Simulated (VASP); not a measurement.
A 71-atom supercell of GaN (wurtzite) holds Mg on the Ga site with a neighbouring N vacancy in charge state +0. It is relaxed twice with PBE, with the total moment held at 0 and at 2 μB, and the energies compared are single HSE06 runs at these two geometries, without further relaxation. Level of theory: HSE06 screened hybrid, VASP's PBE PAW potentials (set 64) (plane waves; VASP). Numerical set-up: PREC = Normal, LREAL = Auto, ISYM = 0, EDIFF = 1E-5, 400 eV cut-off, 1×1×1 Γ-centred mesh, Gaussian smearing of 0.050 eV, potentials Ga N Mg.

The supercell is sampled at Γ alone, which is coarse: total energies, pressure and levels can be off, energies of defects by several tenths of an eV.

### Question
Which spin state lies lower, and by how much?

### Answer
The state with 0 μB lies lower, by 2.94 eV.

The cell is a supercell with a defect, built from GaN (wurtzite). The cell's shape comes from a PBE relaxation.
